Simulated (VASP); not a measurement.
# TiAu2 (Fm-3m) in VASP: single point with r2SCAN

Aim: the single point of TiAu2 with r2SCAN.

Everything below comes from runs of VASP 6.6.1. Logs are shortened: lines on timing, memory, paths and dates and some standing lists are left out, and cuts for length are marked.

### Step 1. The cell of the first run

The structure is cubic, space group Fm-3m (No. 225). The conventional cell has a = 5.538 Å, b = 5.538 Å, c = 5.538 Å, α = 90.00°, β = 90.00°, γ = 90.00°. Au (site symmetry -43m) has 4 Ti at 2.40 Å and 6 Au at 2.77 Å within 3.2 Å. Within 3.2 Å of Ti (site symmetry m-3m) lie 8 Au at 2.40 Å.

### Step 2. Single point, r2SCAN

The input, POSCAR:

```
TiAu2
1.0
    0.0000000000      2.7688930000      2.7688930000
    2.7688930000      0.0000000000      2.7688930000
    2.7688930000      2.7688930000      0.0000000000
Au Ti
2 1
Direct
    0.2500000000      0.2500000000      0.2500000000
    0.7500000000      0.7500000000      0.7500000000
    0.0000000000      0.0000000000      0.0000000000
```

The input, INCAR.step1:

```
PREC     = Accurate       # precision mode
ENCUT    = 550            # plane-wave cutoff, eV
ISMEAR   = -1             # smearing method
SIGMA    = 0.0184         # smearing width, eV
LREAL    = False          # projectors in reciprocal space
LASPH    = True           # aspherical terms in the spheres
NELM     = 120            # most SCF steps
NBANDS   = 24             # bands
GGA      = PE             # functional
ALGO     = Normal         # electronic algorithm
EDIFF    = 1E-5           # SCF threshold, eV
LWAVE    = True           # write WAVECAR
LCHARG   = False          # write CHGCAR
GGA_COMPAT= False
```

The input, INCAR.step2:

```
PREC     = Accurate       # precision mode
ENCUT    = 550            # plane-wave cutoff, eV
EDIFF    = 1E-6           # SCF threshold, eV
ISMEAR   = -1             # smearing method
SIGMA    = 0.0184         # smearing width, eV
LREAL    = False          # projectors in reciprocal space
LASPH    = True           # aspherical terms in the spheres
NELM     = 120            # most SCF steps
ALGO     = Normal         # electronic algorithm
ISIF     = 2              # what is computed and relaxed
LWAVE    = False          # write WAVECAR
LCHARG   = False          # write CHGCAR
METAGGA  = R2SCAN         # meta-GGA
LMIXTAU  = True         
NBANDS   = 24             # bands
ISTART   = 1            
GGA_COMPAT= False
```

The input, KPOINTS:

```
Automatic mesh
0
Gamma
  11 11 11
```

Potentials or basis: VASP PAW PBE potentials, release 64 (Au, Ti_sv).

Run with:

```sh
$ cat potpaw_PBE.64/Au/POTCAR potpaw_PBE.64/Ti_sv/POTCAR > POTCAR
$ cp INCAR.step1 INCAR
$ mpirun -np 1 vasp_std > vasp.out
$ cp INCAR.step2 INCAR
$ mpirun -np 1 vasp_std > vasp.out
```

OUTCAR:

```text
PREC = Accurate
   ENCUT = 550
   EDIFF = 1E-6
   ISMEAR = -1
   LREAL = False
   LASPH = True
   NELM = 120
   ISIF = 2
   METAGGA = R2SCAN
   ISTART = 1

 ion  position               nearest neighbor table
   1  0.250  0.250  0.250-   3 2.40   3 2.40   3 2.40   3 2.40   2 2.77   2 2.77   2 2.77   2 2.77
                             2 2.77   2 2.77
   2  0.750  0.750  0.750-   3 2.40   3 2.40   3 2.40   3 2.40   1 2.77   1 2.77   1 2.77   1 2.77
                             1 2.77   1 2.77
   3  0.000  0.000  0.000-   2 2.40   2 2.40   2 2.40   1 2.40   1 2.40   1 2.40   2 2.40   1 2.40

  LATTYP: Found a face centered cubic cell.
 ALAT       =     5.5377860000

  Lattice vectors:

 A1 = (   0.0000000000,   2.7688930000,   2.7688930000)
 A2 = (   2.7688930000,   0.0000000000,   2.7688930000)
 A3 = (   2.7688930000,   2.7688930000,   0.0000000000)

Analysis of symmetry for initial positions (statically):
=====================================================================
 Subroutine PRICEL returns:
 Original cell was already a primitive cell.

 Routine SETGRP: Setting up the symmetry group for a
 face centered cubic supercell.

 Subroutine GETGRP returns: Found 48 space group operations
 (whereof 48 operations were pure point group operations)
 out of a pool of 48 trial point group operations.

The static configuration has the point symmetry O_h .

Analysis of symmetry for dynamics (positions and initial velocities):
=====================================================================
 Subroutine PRICEL returns:
 Original cell was already a primitive cell.

 Routine SETGRP: Setting up the symmetry group for a
 face centered cubic supercell.

 Subroutine GETGRP returns: Found 48 space group operations
 (whereof 48 operations were pure point group operations)
 out of a pool of 48 trial point group operations.

The dynamic configuration has the point symmetry O_h .

 Subroutine INISYM returns: Found 48 space group operations
 (whereof 48 operations are pure point group operations),
 and found     1 'primitive' translations

----------------------------------------------------------------------------------------

                                     Primitive cell

  volume of cell :      42.4569

  direct lattice vectors                    reciprocal lattice vectors
     0.000000000  2.768893000  2.768893000    -0.180577581  0.180577581  0.180577581
     2.768893000  0.000000000  2.768893000     0.180577581 -0.180577581  0.180577581
     2.768893000  2.768893000  0.000000000     0.180577581  0.180577581 -0.180577581

  length of vectors
     3.915806033  3.915806033  3.915806033     0.312769545  0.312769545  0.312769545

  position of ions in fractional coordinates (direct lattice)
     0.250000000  0.250000000  0.250000000
     0.750000000  0.750000000  0.750000000
     0.000000000  0.000000000  0.000000000

  ion indices of the primitive-cell ions
   primitive index   ion index
                 1           1
                 2           2
                 3           3

----------------------------------------------------------------------------------------

 KPOINTS: Automatic mesh

Automatic generation of k-mesh.
 Grid dimensions read from file:
 generate k-points for:   11   11   11

 Generating k-lattice:

  Cartesian coordinates                     Fractional coordinates (reciprocal lattice)
    -0.016416144  0.016416144  0.016416144     0.090909091  0.000000000  0.000000000
     0.016416144 -0.016416144  0.016416144     0.000000000  0.090909091  0.000000000
     0.016416144  0.016416144 -0.016416144     0.000000000  0.000000000  0.090909091

  Length of vectors
     0.028433595  0.028433595  0.028433595

  Shift w.r.t. Gamma in fractional coordinates (k-lattice)
     0.000000000  0.000000000  0.000000000

 Subroutine IBZKPT returns following result:
 ===========================================

 Found     56 irreducible k-points:

 Following reciprocal coordinates:
            Coordinates               Weight
  0.000000  0.000000  0.000000      1.000000
  0.090909  0.000000  0.000000      8.000000
  0.181818  0.000000  0.000000      8.000000
  0.272727  0.000000  0.000000      8.000000
  0.363636  0.000000  0.000000      8.000000
  0.454545  0.000000  0.000000      8.000000
[... 16 lines left out ...]
 -0.272727  0.181818  0.000000     24.000000
 -0.181818  0.181818  0.000000     12.000000
 [... further k-points ...]
   k-points           NKPTS =     56   k-points in BZ     NKDIM =     56   number of bands    NBANDS=     24
   number of dos      NEDOS =    301   number of ions     NIONS =      3
   total plane-waves  NPLWV =  27000
   dimension x,y,z NGX =    30 NGY =   30 NGZ =   30
   dimension x,y,z NGXF=    60 NGYF=   60 NGZF=   60
   ions per type =               2   1
   NGX,Y,Z   is equivalent  to a cutoff of  12.74, 12.74, 12.74 a.u.
   NGXF,Y,Z  is equivalent  to a cutoff of  25.47, 25.47, 25.47 a.u.
 SYSTEM =  unknown system
   PREC   = accura    normal or accurate (medium, high low for compatibility)
   ISTART =      1    job   : 0-new  1-cont  2-samecut
   ICHARG =      0    charge: 1-file 2-atom 10-const
   ISPIN  =      1    spin polarized calculation?
   LNONCOLLINEAR =      F non collinear calculations
   LSORBIT =      F    spin-orbit coupling
   LASPH  =      T    aspherical Exc in radial PAW
   ENCUT  =  550.0 eV  40.42 Ry    6.36 a.u.   7.49  7.49  7.49*2*pi/ulx,y,z
   NELM   =    120;   NELMIN=  2; NELMDL=  0     # of ELM steps
   EDIFF  = 0.1E-05   stopping-criterion for ELM
   LREAL  =      F    real-space projection
   EDIFFG = 0.1E-04   stopping-criterion for IOM
   NSW    =      0    number of steps for IOM
   IBRION =     -1    ionic relax: 0-MD 1-quasi-New 2-CG
   NFREE  =      0    steps in history (QN), initial steepest desc. (CG)
   ISIF   =      2    stress and relaxation
   ISYM   =      2    0-nonsym 1-usesym 2-fastsym
   POTIM  = 0.5000    time-step for ionic-motion
   TEBEG  =    0.0;   TEEND  =   0.0 temperature during run
   PSTRESS=    0.0 pullay stress
   NELECT =      34.0000    total number of electrons
   NUPDOWN=      -1.0000    fix difference up-down
   EMIN   =  10.00;   EMAX   =-10.00  energy-range for DOS
   EFERMI =   0.00;   METHOD = LEGACY
   ISMEAR =    -1;   SIGMA  =   0.02  broadening in eV -4-tet -1-fermi 0-gaus
   EFERMI_NEDOS =   21; number of points for ismear=-14 and -15
   IALGO  =     38    algorithm
   IMIX   =      4    mixing-type and parameters
     AMIX     =   0.40;   BMIX     =  1.00
     AMIX_MAG =   1.60;   BMIX_MAG =  1.00
  volume/ion in A,a.u.               =      14.15        95.50
  Fermi-wavevector in a.u.,A,eV,Ry     =   1.520262  2.872878 31.445718  2.311195
  Thomas-Fermi vector in A             =   2.629136
   LORBIT       =      0    0 simple, 1 ext, 2 COOP (PROOUT), +10 PAW based schemes
   METAGGA = R2SCAN    functional components
   LHFCALC =     F    Hartree Fock is set to
   AEXX    =    0.0000 exact exchange contribution
   IVDW    =     0    specifies the selected vdW correction
   LEPSILON=     F    determine dielectric tensor
   LRPA    =     F    only Hartree local field effects (RPA)
 non-spin polarized calculation
  energy-cutoff  :      550.00
  volume of cell :       42.46
 maximum number of plane-waves:      1267
 NGX is ok and might be reduce to    30
   NGX = 15   NGY = 15   NGZ = 15

 number of electron      33.9999998 magnetization

 Free energy of the ion-electron system (eV)
  ---------------------------------------------------
  ext. energy  EPLUGINS =         0.00000000
  ---------------------------------------------------
  free energy    TOTEN  =      -111.04736938 eV

  energy without entropy =     -111.04399984  energy(sigma->0) =     -111.04568461

 E-fermi :  12.7665     XC(G=0): -14.3004

 val. band max:       12.7638499080   @ k =   0.2727   0.1818   0.0000
 cond. band min:      12.7956024982   @ k =   0.4545   0.3636   0.0000
 fundamental gap:      0.0317525902
 Fermi energy:        12.7664576541

 k-point     1 :       0.0000    0.0000    0.0000
  band No.  band energies     occupation
      1     -46.9505      2.00000
      2     -22.3627      2.00000
      3     -22.3626      2.00000
      4     -22.3626      2.00000
      5       1.4977      2.00000
      6       3.2288      2.00000
[... 16 lines left out ...]
     23      22.5307      0.00000
     24      22.5307      0.00000

 k-point     2 :       0.0909    0.0000    0.0000
  band No.  band energies     occupation
      1     -46.9498      2.00000
      2     -22.3641      2.00000
      3     -22.3618      2.00000
      4     -22.3617      2.00000
      5       1.6673      2.00000
      6       3.3119      2.00000
[... 16 lines left out ...]
     23      22.4028      0.00000
     24      22.4028      0.00000

 k-point     3 :       0.1818    0.0000    0.0000
  band No.  band energies     occupation
      1     -46.9481      2.00000
      2     -22.3678      2.00000
      3     -22.3594      2.00000
      4     -22.3593      2.00000
      5       2.1578      2.00000
      6       3.5583      2.00000
[... 16 lines left out ...]
     23      22.1004      0.00000
     24      22.1004      0.00000

 k-point     4 :       0.2727    0.0000    0.0000
  band No.  band energies     occupation
      1     -46.9459      2.00000
      2     -22.3725      2.00000
      3     -22.3562      2.00000
      4     -22.3561      2.00000
      5       2.9118      2.00000
      6       3.9577      2.00000
[... 16 lines left out ...]
     23      21.7635      0.00000
     24      21.7635      0.00000

 k-point     5 :       0.3636    0.0000    0.0000
  band No.  band energies     occupation
      1     -46.9438      2.00000
      2     -22.3766      2.00000
      3     -22.3533      2.00000
      4     -22.3532      2.00000
      5       3.8217      2.00000
      6       4.4859      2.00000
[... 451 lines left out ...]
 k-point    22 :      -0.3636    0.1818    0.0000
  band No.  band energies     occupation
      1     -46.9419      2.00000
      2     -22.3733      2.00000
      3     -22.3583      2.00000
      4     -22.3500      2.00000
      5       3.7948      2.00000
      6       4.6093      2.00000
[... 16 lines left out ...]
     23      19.7285      0.00000
     24      21.3683      0.00000

 k-point    23 :      -0.2727    0.1818    0.0000
  band No.  band energies     occupation
      1     -46.9432      2.00000
      2     -22.3726      2.00000
      3     -22.3572      2.00000
      4     -22.3530      2.00000
      5       3.3972      2.00000
      6       4.3731      2.00000
[... 16 lines left out ...]
     23      20.7302      0.00000
     24      21.5023      0.00000

 k-point    24 :      -0.1818    0.1818    0.0000
  band No.  band energies     occupation
      1     -46.9451      2.00000
      2     -22.3721      2.00000
      3     -22.3562      2.00000
      4     -22.3561      2.00000
      5       2.9538      2.00000
      6       3.9896      2.00000
[... 16 lines left out ...]
     23      21.6060      0.00000
     24      21.7735      0.00000

 [... further k-points ...]

------------------------ aborting loop because EDIFF is reached ----------------------------------------

  FORCE on cell =-STRESS in cart. coord.  units (eV):
  Direction    XX          YY          ZZ          XY          YZ          ZX
  --------------------------------------------------------------------------------------
  -------------------------------------------------------------------------------------
  Total       24.6287904     24.6287904     24.6287904      0.0000000     -0.0000000      0.0000000
  in kB      929.4053111    929.4053111    929.4053111      0.0000000     -0.0000000      0.0000000
  external PRESSURE =     929.4053111 kB  Pullay stress =       0.0000000 kB

 VOLUME and BASIS-vectors are now :
 -----------------------------------------------------------------------------
  energy-cutoff  :      550.00
  volume of cell :       42.46
      direct lattice vectors                 reciprocal lattice vectors
     0.000000000  2.768893000  2.768893000    -0.180577581  0.180577581  0.180577581
     2.768893000  0.000000000  2.768893000     0.180577581 -0.180577581  0.180577581
     2.768893000  2.768893000  0.000000000     0.180577581  0.180577581 -0.180577581

 POSITION                                       TOTAL-FORCE (eV/Angst)
 -----------------------------------------------------------------------------------
      1.38445      1.38445      1.38445         0.000000     -0.000000     -0.000000
      4.15334      4.15334      4.15334        -0.000000     -0.000000      0.000000
      0.00000      0.00000      0.00000        -0.000000      0.000000     -0.000000
 -----------------------------------------------------------------------------------
    total drift:                                0.000000     -0.000000     -0.000000

  FREE ENERGIE OF THE ION-ELECTRON SYSTEM (eV)
  ---------------------------------------------------
  free  energy   TOTEN  =      -111.0473693818 eV

  energy  without entropy=     -111.0439998420  energy(sigma->0) =     -111.04568461
```

Wall time 4.8 min (1 thread of Intel Xeon 8481C, shared host); peak memory 0.21 GiB.

What came out:

* Free energy: -111.0474 eV
* Pressure: 92.9 GPa
* Band gap on the k mesh: zero (bands 17 and 18 overlap by 1.46 eV)

Caveat: the cell stands under pressure; the PAW data sets were made with another functional, which shifts forces and pressure a little; spin-orbit coupling is left out, which moves the levels of the heavy elements.

The gap in the log of VASP goes by the Fermi energy; the results here count the filled bands.